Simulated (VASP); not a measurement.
```xyz
3
Lattice="2.2316 -3.8458 0.0000 2.2316 3.8458 0.0000 0.0000 0.0000 5.0809" Properties=species:S:1:pos:R:3 pbc="T T T"
Se     0.5021     0.8653     3.3873
Se     3.4590     0.0000     0.0000
Se     0.5958    -0.8653     1.6936
```

The base run (VASP): PBE GGA, plane waves, VASP's PBE PAW potentials (set 64). Numerical set-up: 400 eV cut-off, 5×5×4 Γ-centred mesh, Gaussian smearing of 0.050 eV, potentials Se.

One setting is varied; ΔE counts from the base run. The base run took about 20 core-seconds. Costs are core time on shared hosts, one run each; read them as rough ratios.

Pressures at a finite cut-off, here 400 eV, hold a Pulay part, which wasn't tested here.

```tsv
setting	cost over the base run	electronic steps	ΔE (meV/atom)	pressure (GPa)
PREC = Low	(withheld)	12	-0.1	(withheld)
PREC = Normal	within a factor of 2	12	0.0	-1.35
LASPH = .FALSE.	within a factor of 2	12	5.1	-1.35
PREC = Single	within a factor of 2	12	-0.1	-1.35
base run	reference	12	0.0	-1.35
ADDGRID = .TRUE.	within a factor of 2	12	0.0	-1.35
LREAL = Auto	within a factor of 2	12	-0.3	-1.35
```

Task: Complete the blanks.

Result: 
- PREC = Low, cost over the base run: about 1/2
- PREC = Low, pressure (GPa): -1.34

Left out are runs that failed, have no time on record or changed the cell.

The compound is Se in the trig structure. The cell was not relaxed at this level, it is distorted from the ideal structure.
